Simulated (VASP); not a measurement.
Computed with PBE GGA, VASP's PBE PAW potentials (set 64) (plane waves; VASP).

The input files of a VASP run:

INCAR:
```
! general
SYSTEM =WSe2
PREC   =Accurate
ENCUT  =240
LREAL  =.FALSE.
LASPH  =.TRUE.

! electronic loop
EDIFF  =1E-6
NELM   =100
ALGO   =Normal
LMAXMIX=6

! smearing
ISMEAR =-1
SIGMA  =0.01

! functional
GGA    =PE

! ions
ISIF   =2

! output
LWAVE  =.FALSE.
LCHARG =.FALSE.
```

**KPOINTS**
```
Automatic mesh
0
Gamma
2 2 2
0 0 0
```

File POSCAR:
```
WSe2
1
    3.3830090000     0.0000000000     0.0000000000
   -1.6915040000     2.9297720000     0.0000000000
    0.0000000000     0.0000000000    13.9981970000
W Se
2 4
Direct
  0.6666670000   0.3333330000   0.7500000000
  0.3333330000   0.6666670000   0.2500000000
  0.3333330000   0.6666670000   0.8710000000
  0.6666670000   0.3333330000   0.1290000000
  0.6666670000   0.3333330000   0.3710000000
  0.3333330000   0.6666670000   0.6290000000
```

POTCAR, in this order: W_sv Se (PBE.64 set). Program: vasp_std.

Output of the run:

**OSZICAR**
```
       N       E                     dE             d eps       ncg     rms          rms(c)
DAV:   1     0.329691842676E+03    0.32969E+03   -0.19963E+04   288   0.920E+02
DAV:   2    -0.239385976702E+02   -0.35363E+03   -0.34416E+03   315   0.303E+02
DAV:   3    -0.429181830521E+02   -0.18980E+02   -0.18883E+02   314   0.681E+01
DAV:   4    -0.433669684243E+02   -0.44879E+00   -0.44840E+00   320   0.101E+01
DAV:   5    -0.433758384844E+02   -0.88701E-02   -0.88689E-02   338   0.133E+00    0.260E+01
DAV:   6    -0.416044843103E+02    0.17714E+01   -0.15490E+01   292   0.197E+01    0.906E+00
DAV:   7    -0.412859393450E+02    0.31854E+00   -0.57461E+00   308   0.937E+00    0.557E+00
DAV:   8    -0.411335930162E+02    0.15235E+00   -0.65159E-01   324   0.443E+00    0.923E-01
DAV:   9    -0.411342514324E+02   -0.65842E-03   -0.51693E-02   352   0.112E+00    0.561E-01
DAV:  10    -0.411340638735E+02    0.18756E-03   -0.13362E-02   308   0.718E-01    0.179E-01
DAV:  11    -0.411338421723E+02    0.22170E-03   -0.16464E-03   304   0.249E-01    0.837E-02
DAV:  12    -0.411338676401E+02   -0.25468E-04   -0.97158E-05   306   0.465E-02    0.244E-02
DAV:  13    -0.411338827048E+02   -0.15065E-04   -0.20418E-05   272   0.208E-02    0.160E-02
DAV:  14    -0.411338852711E+02   -0.25662E-05   -0.11859E-05   283   0.154E-02    0.528E-03
DAV:  15    -0.411338854366E+02   -0.16556E-06   -0.62857E-07   194   0.455E-03
   1 F= -.41133885E+02 E0= -.41133885E+02  d E =0.000000E+00
```

**OUTCAR**
```
------------------------ aborting loop because EDIFF is reached ----------------------------------------
  FORCE on cell =-STRESS in cart. coord.  units (eV):
  Direction    XX          YY          ZZ          XY          YZ          ZX
  --------------------------------------------------------------------------------------
  Total       -3.3684014     -3.3684020     -1.4681741     -0.0000006      0.0000000      0.0000000
  in kB      -38.8978268    -38.8978339    -16.9542688     -0.0000066      0.0000000      0.0000000
  external PRESSURE =     -31.5833098 kB  Pullay stress =       0.0000000 kB
  volume of cell :      138.74
      direct lattice vectors                 reciprocal lattice vectors
     3.383009000  0.000000000  0.000000000     0.295594839  0.170661694  0.000000000
    -1.691504000  2.929772000  0.000000000     0.000000000  0.341323489  0.000000000
     0.000000000  0.000000000 13.998197000     0.000000000  0.000000000  0.071437772
 POSITION                                       TOTAL-FORCE (eV/Angst)
 -----------------------------------------------------------------------------------
      1.69151      0.97659     10.49865         0.000000     -0.000000      0.000000
     -0.00000      1.95318      3.49955        -0.000000      0.000000      0.000000
     -0.00000      1.95318     12.19243         0.000000     -0.000000     -0.325067
      1.69151      0.97659      1.80577        -0.000000     -0.000000      0.325067
      1.69151      0.97659      5.19333        -0.000000      0.000000     -0.325067
     -0.00000      1.95318      8.80487         0.000000     -0.000000      0.325067
 -----------------------------------------------------------------------------------
    total drift:                               -0.001057      0.000421     -0.000023
  FREE ENERGIE OF THE ION-ELECTRON SYSTEM (eV)
  ---------------------------------------------------
  free  energy   TOTEN  =       -41.1338854366 eV

  energy  without entropy=      -41.1338854366  energy(sigma->0) =      -41.13388544
```
(Selected blocks of OUTCAR.)

At this cut-off the stress carries a Pulay error, which pulls relaxed volumes low.

The structure comes from a computed database's WSe2 entry, with its cell scaled up on purpose, so the W–Se bonds are stretched and much of the negative pressure and of the forces on Se comes from that; how the phase stands against other phases isn't given here. The cell was not relaxed at this level. The k-mesh is coarse (spacing up to 1.07 per Å, 2π included), so the numbers may not be converged in it. The run is one of a series of settings (ENCUT = 240, KPOINTS 2×2×2 Γ-centred mesh against the base run), some of them coarse on purpose.
